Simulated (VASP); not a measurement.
# WSeS (P4/mmm) in VASP: relaxation of cell and atoms with PBE

Aim: the relaxation of cell and atoms of WSeS with PBE.

Everything below comes from runs of VASP 6.6.1. Logs are shortened: lines on timing, memory, paths and dates and some standing lists are left out, and cuts for length are marked.

**1. The cell of the first run**

It takes space group P4/mmm (No. 123, tetragonal). The conventional cell has a = 3.583 Å, b = 3.583 Å, c = 5.119 Å, α = 90.00°, β = 90.00°, γ = 90.00°. W (site symmetry 4/mmm) has 4 Se at 2.53 Å within 3.3 Å. Within 3.3 Å of Se (site symmetry 4/mmm) lie 4 W at 2.53 Å and 2 S at 2.56 Å. S (site symmetry 4/mmm) has 2 Se at 2.56 Å within 3.4 Å.

The cell was generated, and may not be a known phase.

**2. Relaxation of cell and atoms, PBE, collinear spin**

The input, INCAR:

```
SYSTEM = WSeS
PREC = Accurate
ENCUT = 500
EDIFF = 1E-7
ISMEAR = 0
SIGMA = 0.1
LREAL = .False.
LASPH = .True.
NELM = 200
ALGO = Normal
ISIF = 3
LWAVE = .False.
LCHARG = .False.
ISPIN = 2
MAGMOM = 1.5 0 -0.15
LORBIT = 11
LMAXMIX = 4
GGA = PE
IBRION = 2
NSW = 90
EDIFFG = -0.04
GGA_COMPAT = .False.
NELMIN = 4
```

The input, KPOINTS:

```
regular mesh
0
Gamma
  6 6 4
  0 0 0
```

The input, POSCAR:

```
WSeS
1.0
    3.5827206645      0.0000000000      0.0000000000
    0.0000000000      3.5827206645      0.0000000000
    0.0000000000      0.0000000000      5.1185025951
W Se S
1 1 1
Direct
    0.5000000000      0.5000000000      0.0000000000
    0.0000000000      0.0000000000      0.0000000000
    0.0000000000      0.0000000000      0.5000000000
```

Potentials or basis: VASP PAW PBE potentials, release 64 (W_sv, Se, S).

Started as:

```console
$ cat potpaw_PBE.64/W_sv/POTCAR potpaw_PBE.64/Se/POTCAR potpaw_PBE.64/S/POTCAR > POTCAR
$ mpirun -np 1 vasp_std > vasp.out
```

OUTCAR:

```text
SYSTEM = WSeS
   PREC = Accurate
   ENCUT = 500
   EDIFF = 1E-7
   ISMEAR = 0
   LREAL = .False.
   LASPH = .True.
   NELM = 200
   ISIF = 3
   ISPIN = 2
   LORBIT = 11
   GGA = PE
   IBRION = 2
   NSW = 90
   EDIFFG = -0.04
   NELMIN = 4

 ion  position               nearest neighbor table
   1  0.500  0.500  0.000-   2 2.53   2 2.53   2 2.53   2 2.53
   2  0.000  0.000  0.000-   1 2.53   1 2.53   1 2.53   1 2.53   3 2.56   3 2.56
   3  0.000  0.000  0.500-   2 2.56   2 2.56

  LATTYP: Found a simple tetragonal cell.
 ALAT       =     3.5827206645
 C/A-ratio  =     1.4286635980

  Lattice vectors:

 A1 = (   3.5827206645,   0.0000000000,   0.0000000000)
 A2 = (   0.0000000000,   3.5827206645,   0.0000000000)
 A3 = (   0.0000000000,   0.0000000000,   5.1185025951)

Analysis of symmetry for initial positions (statically):
=====================================================================
 Subroutine PRICEL returns:
 Original cell was already a primitive cell.

 Routine SETGRP: Setting up the symmetry group for a
 simple tetragonal supercell.

 Subroutine GETGRP returns: Found 16 space group operations
 (whereof 16 operations were pure point group operations)
 out of a pool of 16 trial point group operations.

The static configuration has the point symmetry D_4h.

Analysis of symmetry for dynamics (positions and initial velocities):
=====================================================================
 Subroutine PRICEL returns:
 Original cell was already a primitive cell.

 Routine SETGRP: Setting up the symmetry group for a
 simple tetragonal supercell.

 Subroutine GETGRP returns: Found 16 space group operations
 (whereof 16 operations were pure point group operations)
 out of a pool of 16 trial point group operations.

The dynamic configuration has the point symmetry D_4h.

Analysis of structural, dynamic, and magnetic symmetry:
=====================================================================
 Subroutine PRICEL returns:
 Original cell was already a primitive cell.

 Routine SETGRP: Setting up the symmetry group for a
 simple tetragonal supercell.

 Subroutine GETGRP returns: Found 16 space group operations
 (whereof 16 operations were pure point group operations)
 out of a pool of 16 trial point group operations.

The overall configuration has the point symmetry D_4h.

 Subroutine INISYM returns: Found 16 space group operations
 (whereof 16 operations are pure point group operations),
 and found     1 'primitive' translations

----------------------------------------------------------------------------------------

                                     Primitive cell

  volume of cell :      65.7005

  direct lattice vectors                    reciprocal lattice vectors
     3.582720665  0.000000000  0.000000000     0.279117490  0.000000000  0.000000000
     0.000000000  3.582720665  0.000000000     0.000000000  0.279117490  0.000000000
     0.000000000  0.000000000  5.118502595     0.000000000  0.000000000  0.195369638

  length of vectors
     3.582720665  3.582720665  5.118502595     0.279117490  0.279117490  0.195369638

  position of ions in fractional coordinates (direct lattice)
     0.500000000  0.500000000  0.000000000
     0.000000000  0.000000000  0.000000000
     0.000000000  0.000000000  0.500000000

  ion indices of the primitive-cell ions
   primitive index   ion index
                 1           1
                 2           2
                 3           3

----------------------------------------------------------------------------------------

 KPOINTS: regular mesh

Automatic generation of k-mesh.
 Grid dimensions read from file:
 generate k-points for:    6    6    4

 Generating k-lattice:

  Cartesian coordinates                     Fractional coordinates (reciprocal lattice)
     0.046519582  0.000000000  0.000000000     0.166666667  0.000000000  0.000000000
     0.000000000  0.046519582  0.000000000     0.000000000  0.166666667  0.000000000
     0.000000000  0.000000000  0.048842410     0.000000000  0.000000000  0.250000000

  Length of vectors
     0.046519582  0.046519582  0.048842410

  Shift w.r.t. Gamma in fractional coordinates (k-lattice)
     0.000000000  0.000000000  0.000000000

 Subroutine IBZKPT returns following result:
 ===========================================

 Found     30 irreducible k-points:

 Following reciprocal coordinates:
            Coordinates               Weight
  0.000000  0.000000  0.000000      1.000000
  0.166667  0.000000  0.000000      4.000000
  0.333333  0.000000  0.000000      4.000000
  0.500000  0.000000  0.000000      2.000000
  0.166667  0.166667  0.000000      4.000000
  0.333333  0.166667  0.000000      8.000000
[... 16 lines left out ...]
  0.333333  0.000000  0.500000      4.000000
  0.500000  0.000000  0.500000      2.000000
 [... further k-points ...]
   k-points           NKPTS =     30   k-points in BZ     NKDIM =     30   number of bands    NBANDS=     18
   number of dos      NEDOS =    301   number of ions     NIONS =      3
   total plane-waves  NPLWV =  31360
   dimension x,y,z NGX =    28 NGY =   28 NGZ =   40
   dimension x,y,z NGXF=    56 NGYF=   56 NGZF=   80
   ions per type =               1   1   1
   NGX,Y,Z   is equivalent  to a cutoff of  12.99, 12.99, 12.99 a.u.
   NGXF,Y,Z  is equivalent  to a cutoff of  25.99, 25.99, 25.98 a.u.
 SYSTEM =  WSeS
   PREC   = accura    normal or accurate (medium, high low for compatibility)
   ISTART =      0    job   : 0-new  1-cont  2-samecut
   ICHARG =      2    charge: 1-file 2-atom 10-const
   ISPIN  =      2    spin polarized calculation?
   LNONCOLLINEAR =      F non collinear calculations
   LSORBIT =      F    spin-orbit coupling
   LASPH  =      T    aspherical Exc in radial PAW
   ENCUT  =  500.0 eV  36.75 Ry    6.06 a.u.   6.53  6.53  9.33*2*pi/ulx,y,z
   NELM   =    200;   NELMIN=  4; NELMDL= -5     # of ELM steps
   EDIFF  = 0.1E-06   stopping-criterion for ELM
   LREAL  =      F    real-space projection
   EDIFFG = -.4E-01   stopping-criterion for IOM
   NSW    =     90    number of steps for IOM
   IBRION =      2    ionic relax: 0-MD 1-quasi-New 2-CG
   NFREE  =      1    steps in history (QN), initial steepest desc. (CG)
   ISIF   =      3    stress and relaxation
   ISYM   =      2    0-nonsym 1-usesym 2-fastsym
   POTIM  = 0.5000    time-step for ionic-motion
   TEBEG  =    0.0;   TEEND  =   0.0 temperature during run
   PSTRESS=    0.0 pullay stress
   NELECT =      26.0000    total number of electrons
   NUPDOWN=      -1.0000    fix difference up-down
   EMIN   =  10.00;   EMAX   =-10.00  energy-range for DOS
   EFERMI =   0.00;   METHOD = LEGACY
   ISMEAR =     0;   SIGMA  =   0.10  broadening in eV -4-tet -1-fermi 0-gaus
   EFERMI_NEDOS =   21; number of points for ismear=-14 and -15
   IALGO  =     38    algorithm
   IMIX   =      4    mixing-type and parameters
     AMIX     =   0.40;   BMIX     =  1.00
     AMIX_MAG =   1.60;   BMIX_MAG =  1.00
  volume/ion in A,a.u.               =      21.90       147.79
  Fermi-wavevector in a.u.,A,eV,Ry     =   1.201922  2.271304 19.655206  1.444617
  Thomas-Fermi vector in A             =   2.337718
   LORBIT       =     11    0 simple, 1 ext, 2 COOP (PROOUT), +10 PAW based schemes
   GGA     = PE    functional components
   LHFCALC =     F    Hartree Fock is set to
   AEXX    =    0.0000 exact exchange contribution
   IVDW    =     0    specifies the selected vdW correction
   LEPSILON=     F    determine dielectric tensor
   LRPA    =     F    only Hartree local field effects (RPA)
 conjugate gradient relaxation of ions
 spin polarized calculation
 Gauss-broadening in eV      SIGMA  =   0.10
  energy-cutoff  :      500.00
  volume of cell :       65.70
 maximum number of plane-waves:      1699
 NGX is ok and might be reduce to    28
   NGX = 13   NGY = 13   NGZ = 19

--------------------------------------- Ionic step        1  -------------------------------------------

 number of electron      26.0000002 magnetization       2.5753835

 Free energy of the ion-electron system (eV)
  ---------------------------------------------------
  ext. energy  EPLUGINS =         0.00000000
  ---------------------------------------------------
  free energy    TOTEN  =       -16.04783645 eV

  energy without entropy =      -16.03545631  energy(sigma->0) =      -16.04164638

------------------------ aborting loop because EDIFF is reached ----------------------------------------

  FORCE on cell =-STRESS in cart. coord.  units (eV):
  Direction    XX          YY          ZZ          XY          YZ          ZX
  --------------------------------------------------------------------------------------
  -------------------------------------------------------------------------------------
  Total        1.6835521      1.6835521     -1.4159105      0.0000000      0.0000000     -0.0000000
  in kB       41.0552144     41.0552144    -34.5284873      0.0000000      0.0000000     -0.0000000
  external PRESSURE =      15.8606471 kB  Pullay stress =       0.0000000 kB
[... 96 lines left out ...]
  energy  without entropy=      -16.0707676271  energy(sigma->0) =      -16.07816126

--------------------------------------- Ionic step        4  -------------------------------------------

 number of electron      26.0000003 magnetization       2.6903232

 Free energy of the ion-electron system (eV)
  ---------------------------------------------------
  ext. energy  EPLUGINS =         0.00000000
  ---------------------------------------------------
  free energy    TOTEN  =       -16.08643678 eV

  energy without entropy =      -16.07225379  energy(sigma->0) =      -16.07934528

 E-fermi :   5.4871     XC(G=0): -10.1710

 val. band max:        5.4765825973   @ k =   0.3333   0.0000   0.2500
 cond. band min:       5.4899288810   @ k =   0.5000   0.1667   0.2500
 fundamental gap:      0.0133462837
 Fermi energy:         5.4871442532

 spin component 1

 k-point     1 :       0.0000    0.0000    0.0000
  band No.  band energies     occupation
      1     -69.4248      1.00000
      2     -33.8200      1.00000
      3     -33.8200      1.00000
      4     -33.7941      1.00000
      5     -10.6922      1.00000
      6      -5.8465      1.00000
[... 10 lines left out ...]
     17       6.2527      0.00000
     18       9.7028      0.00000
[... 468 lines left out ...]
      4     -33.7902      1.00000
      5      -9.2364      1.00000
      6      -7.0371      1.00000
[... 10 lines left out ...]
     17       9.5533      0.00000
     18      10.7329      0.00000

 [... further k-points ...]

 spin component 2

 k-point     1 :       0.0000    0.0000    0.0000
  band No.  band energies     occupation
      1     -68.4546      1.00000
      2     -32.6518      1.00000
      3     -32.6518      1.00000
      4     -32.1793      1.00000
      5     -10.6216      1.00000
      6      -5.8128      1.00000
[... 10 lines left out ...]
     17       7.1559      0.00000
     18       9.8798      0.00000
[... 513 lines left out ...]
  FREE ENERGIE OF THE ION-ELECTRON SYSTEM (eV)
  ---------------------------------------------------
  free  energy   TOTEN  =       -16.0864367790 eV

  energy  without entropy=      -16.0722537904  energy(sigma->0) =      -16.07934528

 reached required accuracy - stopping structural energy minimisation

 total charge

# of ion       s       p       d       tot
------------------------------------------
    1        2.278   6.104   3.417  11.799
    2        1.453   2.303   0.140   3.896
    3        1.403   2.188   0.000   3.592
--------------------------------------------------
tot          5.134  10.595   3.557  19.286

 magnetization (x)

# of ion       s       p       d       tot
------------------------------------------
    1        0.109   0.014   1.997   2.119
    2        0.001  -0.075   0.027  -0.047
    3        0.004   0.012   0.000   0.016
--------------------------------------------------
tot          0.114  -0.050   2.024   2.088
```

Wall time 6.2 min (1 thread of Oxide Virtual Turin-like, shared host); peak memory 0.21 GiB.

What came out:

```yaml
Free_energy: -16.0864 eV
Relaxed_volume: 22.15 Å³/atom
Relaxed_cell: a = 3.639 Å, b = 3.639 Å, c = 5.016 Å, α = 90.00°, β = 90.00°, γ = 90.00°
Space_group_after_relaxing_to_0.1_Å: P4/mmm (No. 123)
Energy_gained_by_relaxing: 12.9 meV/atom
Ionic_steps: 4
Pressure_after_relaxing: 0.1 GPa
Net_moment: 2.69 μB per cell
Site_moments: W +2.12; Se -0.05; S +0.02 μB
Valence_electrons_inside_the_program's_atomic_spheres: W 11.80; Se 3.90; S 3.59
```

Step by step:
```tsv
step	energy change (eV)	largest force (eV/Å)	pressure (GPa)	volume (Å³)
1	0.0000	0.0000	1.59	65.70
2	-0.0281	0.0000	-1.06	67.73
3	-0.0377	0.0000	-0.48	67.02
4	-0.0386	0.0000	0.06	66.44
```

Final structure:
```xyz
3
Lattice="3.6394 0.0000 0.0000 0.0000 3.6394 0.0000 0.0000 0.0000 5.0161" Properties=species:S:1:pos:R:3 pbc="T T T"
W     1.8197    1.8197    5.0161
Se    0.0000    0.0000    0.0000
S     0.0000    0.0000    2.5081
```

Caveat: spin-orbit coupling is left out, which moves the levels of the heavy elements.
